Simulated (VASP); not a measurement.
Given:

```
Na2S
1.0
    0.00000     3.27444     3.27444
    3.27444     0.00000     3.27444
    3.27444     3.27444     0.00000
Na S
2 1
Direct
  0.25000   0.25000   0.25000
  0.75000   0.75000   0.75000
  0.00000   0.00000   0.00000
```

Computed with PBE GGA, VASP's PBE PAW potentials (set 64) (plane waves; VASP 6.6.1). Numerical set-up: 400 eV cut-off, 8×8×8 Γ-centred mesh, Gaussian smearing of 0.010 eV, potentials Na_pv S.

Q: What does the run give for the energy per atom (σ→0), band gap (on the k-mesh) with the smallest direct gap where there is one?

A: 
```yaml
band gap (on the k-mesh): 2.47 eV
smallest direct gap (on the k-mesh): 2.47 eV
energy per atom (σ→0): -3.325 eV/atom
```

Only differences to runs with the same potentials and settings are physical.

The compound is Na2S in the antifluorite structure. It was relaxed first.
